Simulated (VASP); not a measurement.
# CHCl₂F: convergence, molecular dynamics at constant energy

CHCl₂F, molecule in box, 5 atoms in the cell. PBE, molecular dynamics; PAW potentials F, C, Cl, H (PBE set). VASP 6.6.1.

Wanted: spread of the conserved energy within 1 meV/atom.

Ensemble: NVE; Temperature set (K): 600; Hydrogen mass (amu): natural.

POSCAR:
```
HCCl2F
1.0
   12.0000000000      0.0000000000      0.0000000000
    0.0000000000     11.0000000000      0.0000000000
    0.0000000000      0.0000000000     12.0000000000
F C Cl H
1 1 2 1
Direct
    0.4377208300      0.5039727300      0.6027291700
    0.4874708300      0.5009636400      0.5027541700
    0.6085958300      0.4113090900      0.5107708300
    0.3935708300      0.4441818200      0.4029375000
    0.5114875000      0.5925090900      0.4783208300
```

## Time step (fs)

| Time step (fs) | Spread of the conserved energy (meV/atom) | Time (s) |
|---|---|---|
| 3 | 1.8 | 44 |
| 2 | 0.8 | 51 |
| 1.5 | 0.4 | 61 |
| 1 | 0.2 | 69 |
| 0.75 | 0.1 | 77 |
| 0.5 | 0.0 | 127 |
| 0.25 (reference) | 0.0 | 186 |

## Question

The rows run from the loosest to the tightest. For each series: choose the loosest value from which every tighter one stays within the tolerance.

## Answer

- Time step (fs): 2

## All choices together

| Input | Spread of the conserved energy (meV/atom) | Time (s) |
|---|---|---|
| chosen settings | 0.8 | 51 |
| reference settings throughout | 0.0 | 186 |

The tolerance is met.

## The input

INCAR:
```
SYSTEM = HCCl2F
GGA = PE
PREC = Normal
ENCUT = 400
EDIFF = 1E-6
NELMIN = 4
NELM = 60
ALGO = Normal
LREAL = Auto
LASPH = .TRUE.
ISMEAR = 0
SIGMA = 0.05
ISYM = 0
LWAVE = .FALSE.
LCHARG = .FALSE.
IBRION = 0
NSW = 20
POTIM = 2.0
TEBEG = 600
MDALGO = 1
ANDERSEN_PROB = 0.0
ISIF = 0
RANDOM_SEED = 112204 0 0
NCORE = 4
```

KPOINTS:
```
k-points
0
Gamma
  1 1 1
```

Commands:
```
cat potpaw_PBE.64/F/POTCAR potpaw_PBE.64/C/POTCAR potpaw_PBE.64/Cl/POTCAR potpaw_PBE.64/H/POTCAR > POTCAR
mpirun -np 4 vasp_gam > vasp.out
```

Limits: 40 fs of 5 atoms are too short for converged averages.

The chosen input took VASP 6.6.1 51 s on 4 cores (AMD EPYC 9R45 (Zen 5)), a shared host.

## An input that fails: time step far too long

It runs to its end, but gives no usable result.

Changed tags against the starting input:
```
- NSW = 80
- POTIM = 0.5
+ NSW = 20
+ POTIM = 5
```
